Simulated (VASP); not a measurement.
Consider the following.

```xyz
16
Lattice="5.1357 0.0000 0.0000 0.0000 5.1357 0.0000 0.0000 0.0000 19.5306" Properties=species:S:1:pos:R:3 pbc="T T T"
Cu     1.2839     1.2839     7.0905
Cu     3.8518     1.2839     7.0905
Cu     1.2839     3.8518     7.0905
Cu     3.8518     3.8518     7.0905
Cu     0.0000     0.0000     8.8493
Cu     2.5679     0.0000     8.8493
Cu     5.1357     2.5679     8.8493
Cu     2.5679     2.5679     8.8493
Cu     1.2839     1.2839    10.6814
Cu     3.8518     1.2839    10.6814
Cu     1.2839     3.8518    10.6814
Cu     3.8518     3.8518    10.6814
Cu     0.0000     0.0000    12.4401
Cu     2.5679     0.0000    12.4401
Cu     5.1357     2.5679    12.4401
Cu     2.5679     2.5679    12.4401
```

The numbers are results of PBE GGA, VASP's PBE PAW potentials (set 64) (plane waves; VASP 6.6.1), not measurements. Run with PREC = Normal, 400 eV cut-off, 5×5×1 Γ-centred mesh, first-order Methfessel-Paxton smearing of 0.10 eV, potentials Cu.

Problem. What does the run give for the energy per atom (σ→0), band gap (on the k-mesh) with the smallest direct gap where there is one?

Solution. 
```
Property                                                    Result
------------------------  ----------------------------------------
band gap (on the k-mesh)  none (metal, semimetal or under 0.01 eV)
energy per atom (σ→0)                               -3429 meV/atom
```

The absolute energy has meaning only against runs of the same code, potentials and settings.

The cell is a thin slab with vacuum, built from Cu (fcc): (100) face.
